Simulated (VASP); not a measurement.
Wanted: the native input for a VASP 6.6.1 run.

| Property | Result |
| --- | --- |
| Task | single point |
| Functional | PBEsol |
| Potentials or basis | VASP PAW PBE potentials, release 64 (Cd, Ag) |
| Cutoff | 520 eV |
| k mesh | 7 × 7 × 1 |
| Occupations | fermi-dirac, width 0.05 eV |
| Spin | no spin polarisation |
| Hubbard terms | Ag d U = 8 eV |
| Dipole correction | yes |
| Further INCAR settings | ALGO = Fast; EDIFF = 1e-06; NBANDS = 18 |

The structure of CdAg lies in POSCAR:

```
CdAg
1.0
    3.9055300000      0.0000000000      0.0000000000
    0.0000000000      3.9055300000      0.0000000000
    0.0000000000      0.0000000000     23.8000000000
Cd Ag
1 1
Direct
    0.0000000000      0.0000000000      0.2941200000
    0.5000000000      0.5000000000      0.2941200000
```

The cell was built by a generator and needn't be a form met in nature.

One way to write it, as run:

INCAR

```
  PREC = Accurate
  ENCUT = 520
  EDIFF = 1E-6
  ISMEAR = -1
  SIGMA = 0.05
  LREAL = F
  LASPH = T
  NELM = 100
  ALGO = Fast
  ISIF = 2
  LWAVE = F
  LCHARG = F
  LMAXMIX = 4
  LDAU = T
  LDAUTYPE = 2
  LDAUL = -1 2
  LDAUU = 0 8
  LDAUJ = 0 0
  LDAUPRINT = 1
  LDIPOL = T
  IDIPOL = 3
  DIPOL = 0.5 0.5 0.294
  GGA = PS
  NBANDS = 18
```

KPOINTS

```
regular mesh
0
Gamma
  7 7 1
```

Potentials or basis: VASP PAW PBE potentials, release 64 (Cd, Ag).

Run with:

```sh
$ cat potpaw_PBE.64/Cd/POTCAR potpaw_PBE.64/Ag/POTCAR > POTCAR
$ mpirun -np 1 vasp_std > vasp.out
```

Results of the run:

```yaml
Band_gap_on_the_k_mesh: none (metal or under the smearing width)
```

Caveat: U without spin polarisation on a metal has little footing; the U is typed as a test and isn't derived for this compound.

It took 60 s on 1 thread of AMD EPYC 9R45 96-Core Processor (Zen 5), with other jobs on the host, peak memory 0.4 GiB.
